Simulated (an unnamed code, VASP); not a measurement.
SbP in VASP and in the unnamed code

```
CELL_PARAMETERS angstrom
3.69614 0.00000 0.00000
-1.84807 3.20095 0.00000
0.00000 0.00000 28.00000
ATOMIC_POSITIONS crystal
P 0.33333 0.66667 0.52576
Sb 0.66667 0.33333 0.47424
```

The cell was built by a generator and needn't be a form met in nature.

Alike in both runs: functional PBE; dispersion D3(BJ); k mesh 9 × 9 × 1; occupations gaussian, width 0.02 eV; no spin polarisation.

The unnamed code relaxed the structure, and its values are those at the end. VASP's run is a single point on that final structure, the one shown.

|  | VASP | unnamed code |
| --- | --- | --- |
| version | VASP 6.6.1 | unnamed code |
| potentials or method | VASP PAW PBE potentials, release 64 (P, Sb) | scalar-relativistic, plane waves, PAW |
| plane-wave cutoff (eV) | 520 | 420 |
| valence electrons in the cell | 10 | 20 |

```tsv
	VASP	unnamed code	unnamed code less VASP
gap on the k mesh at the Fermi level (eV)	1.67	1.66	-0.009
least direct gap on the mesh (eV)	2.21	2.22	+0.012
rms of the force components (eV/Å)	0.029	0.000	-0.0285
```

With one functional, cell and mesh, what is left measures potentials, basis and numerics. The two sets of potentials don't hold the same shells in valence.

Caveats: spin-orbit coupling is left out, which moves the levels of the heavy elements.
